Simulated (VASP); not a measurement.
A convergence study with VASP on Ge (space group no. 227 when undisturbed): a few settings are varied, all else stays as given below, so the limit is that of these other settings. One atom is moved off its site, so that forces are finite.

```xyz
2
Lattice="0.0000 2.8431 2.8431 2.8431 0.0000 2.8431 2.8431 2.8431 0.0000" Properties=species:S:1:pos:R:3 pbc="T T T"
Ge     0.0289     0.0289     0.0289
Ge     1.4216     1.4216     1.4216
```

All values below come from PBE GGA, VASP's PBE PAW potentials (set 64) (plane waves; VASP 6.6.1). The last row used: 300 eV cut-off, 8×8×8 Γ-centred mesh, Fermi-Dirac smearing of 0.010 eV, potentials Ge_d.

```tsv
setting	E (eV/atom)	pressure (GPa)	largest force (eV/Å)	irreducible k-points
NBANDS = 14	-4.4962	1.17	0.600	65
NBANDS = 15	-4.4963	[?]	0.586	65
NBANDS = 16	-4.4963	1.19	0.586	65
NBANDS = 17	-4.4963	1.19	0.586	65
NBANDS = 18	-4.4963	1.20	0.586	65
NBANDS = 20	-4.4963	1.21	0.586	65
NBANDS = 24	-4.4963	1.21	0.586	65
NBANDS = 30	-4.4963	1.20	0.586	65
NBANDS = 46	-4.4963	1.11	[?]	65
```

### Question
Some entries are withheld; supply them.

### Answer

- NBANDS = 15, pressure (GPa): 1.18
- NBANDS = 46, largest force (eV/Å): 0.585

VASP warned of too few bands at NBANDS = 14; NBANDS = 15. Further empty bands don't change the ground state, so the lower pressure at NBANDS = 46 is numerical scatter, not a physical trend.

Left out are rungs that failed or repeat a setting and relaxations that didn't move; long series are thinned to 24 rows.

The structure is a typed Ge crystal (space group no. 227). The cell was not relaxed at this level, it is distorted from the ideal structure.
